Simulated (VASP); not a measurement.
Data:

```
TiN
1.0
    3.00460     0.00000     0.00000
    0.00000     3.00460     0.00000
    0.00000     0.00000    32.02891
Ti N
8 8
Direct
  0.00000   0.50000   0.26783
  0.50000   0.00000   0.33417
  0.00000   0.50000   0.40050
  0.50000   0.00000   0.46683
  0.00000   0.50000   0.53317
  0.50000   0.00000   0.59950
  0.00000   0.50000   0.66583
  0.50000   0.00000   0.73216
  0.00000   0.50000   0.33417
  0.50000   0.00000   0.26783
  0.00000   0.50000   0.46683
  0.50000   0.00000   0.40050
  0.00000   0.50000   0.59950
  0.50000   0.00000   0.53317
  0.00000   0.50000   0.73216
  0.50000   0.00000   0.66583
```

Level of theory: PBE GGA, VASP's PBE PAW potentials (set 64) (plane waves; VASP). Run with PREC = Normal, EDIFF = 1E-5, 450 eV cut-off, 9×9×1 Γ-centred mesh, first-order Methfessel-Paxton smearing of 0.10 eV, potentials Ti_sv N.

At this cut-off the stress carries a Pulay error, which pulls relaxed volumes low.

**Question.** The ions are relaxed. Which structure does the run end with?

**Answer.** 
```
TiN
1.0
    3.00460     0.00000     0.00000
    0.00000     3.00460     0.00000
    0.00000     0.00000    32.02891
Ti N
8 8
Direct
  0.00000   0.50000   0.27118
  0.50000   0.00000   0.33412
  0.00000   0.50000   0.40017
  0.50000   0.00000   0.46754
  0.00000   0.50000   0.53246
  0.50000   0.00000   0.59983
  0.00000   0.50000   0.66588
  0.50000   0.00000   0.72882
  0.00000   0.50000   0.33368
  0.50000   0.00000   0.26560
  0.00000   0.50000   0.46621
  0.50000   0.00000   0.40055
  0.00000   0.50000   0.59945
  0.50000   0.00000   0.53379
  0.00000   0.50000   0.73440
  0.50000   0.00000   0.66632
```

**Question.** How much energy does the relaxation gain?

**Answer.** The energy (σ→0) changes by -22.8 meV/atom, in 6 ionic steps.

```json
[
 {"step": "1", "E(σ→0) (eV)": "-155.3722", "max force (eV/Å)": "2.072", "pressure (GPa)": "-3.06", "volume (Å³)": "289.14"},
 {"step": "2", "E(σ→0) (eV)": "-155.7239", "max force (eV/Å)": "0.300", "pressure (GPa)": "-2.51", "volume (Å³)": "289.14"},
 {"step": "3", "E(σ→0) (eV)": "-155.7239", "max force (eV/Å)": "0.301", "pressure (GPa)": "-2.51", "volume (Å³)": "289.14"},
 {"step": "4", "E(σ→0) (eV)": "-155.7350", "max force (eV/Å)": "0.122", "pressure (GPa)": "-2.56", "volume (Å³)": "289.14"},
 {"step": "5", "E(σ→0) (eV)": "-155.7367", "max force (eV/Å)": "0.033", "pressure (GPa)": "-2.58", "volume (Å³)": "289.14"},
 {"step": "6", "E(σ→0) (eV)": "-155.7367", "max force (eV/Å)": "0.030", "pressure (GPa)": "-2.58", "volume (Å³)": "289.14"}
]
```

The cell is a thin slab with vacuum, built from TiN (rock salt): (100) face.
